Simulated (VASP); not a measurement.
Here is the system:

```
CELL_PARAMETERS angstrom
      0.00000     2.16413     2.16413
      2.16413     0.00000     2.16413
      2.16413     2.16413     0.00000
ATOMIC_POSITIONS crystal
  Nb 0.00000 0.00000 0.00000
  N  0.50000 0.50000 0.50000
```

Level of theory: PBE GGA, VASP's PBE PAW potentials (set 64) (plane waves; VASP). Numerical set-up: 520 eV cut-off, 14×14×14 Γ-centred mesh, first-order Methfessel-Paxton smearing of 0.10 eV, potentials Nb_sv N.

Problem. Give the stress tensor in GPa (positive for a compressed cell).

Solution. 
```
21.93   0.00   0.00
 0.00  21.93   0.00
 0.00   0.00  21.93
```
The pressure is its mean diagonal, 21.93 GPa.

The compound is NbN in the rock salt structure, the cubic δ form, which competes with hexagonal ones. This cell is one point of a volume scan, at 0.94 of the reference volume. VASP warned that the highest band is occupied, so more bands are needed.
